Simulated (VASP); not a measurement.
A convergence study with VASP on MgI2 (1T layered): one setting is varied, all else stays as given below, so the limit is that of these other settings.

```
MgI2
1.0
    2.07500    -3.59401     0.00000
    2.07500     3.59401     0.00000
    0.00000     0.00000     6.86000
Mg I
1 2
Direct
  0.00000   0.00000   0.00000
  0.33333   0.66667   0.24200
  0.66667   0.33333   0.75800
```

Calculation: PBE GGA, VASP's PBE PAW potentials (set 64) (plane waves; VASP). The tightest run used: 550 eV cut-off, 11×11×6 Monkhorst-Pack mesh, Gaussian smearing of 0.050 eV, potentials Mg I.

The reference is 11×11×6 mesh, which took about 70 core-seconds. Times come from single runs on busy shared machines, so they are rough: good to a factor of about 2.

Problem. Of the settings 1×1×1 mesh; 2×2×1 mesh; 3×3×2 mesh; 4×4×2 mesh; 5×5×3 mesh; 6×6×3 mesh; 7×7×4 mesh; 8×8×5 mesh; 9×9×5 mesh; 10×10×6 mesh; 11×11×6 mesh, which is the lowest that keeps the difference from the reference in the stress, largest component (GPa) within 0.1 from there on, and what does it cost?

Solution. 4×4×2 mesh; its cost over the reference is about 1/5.
```
setting       difference in the stress, largest component (GPa)  cost over the reference
------------  -------------------------------------------------  -----------------------
1×1×1 mesh                                                29.38                about 1/8
2×2×1 mesh                                                 1.11                about 1/8
3×3×2 mesh                                                 0.99               about 1/10
4×4×2 mesh                                                 0.07                about 1/5
5×5×3 mesh                                                 0.05                about 1/4
6×6×3 mesh                                                 0.01                about 1/3
7×7×4 mesh                                                 0.00                about 1/2
8×8×5 mesh                                                 0.00     within a factor of 2
9×9×5 mesh                                                 0.00                about 1/2
10×10×6 mesh                                               0.00     within a factor of 2
11×11×6 mesh                                               0.00                reference
```

Left out are rungs that failed or repeat a setting and relaxations that didn't move; long series are thinned to 24 rows.

The compound is MgI2 in the 1T layered structure. The cell was not relaxed at this level, forces remain on its atoms.
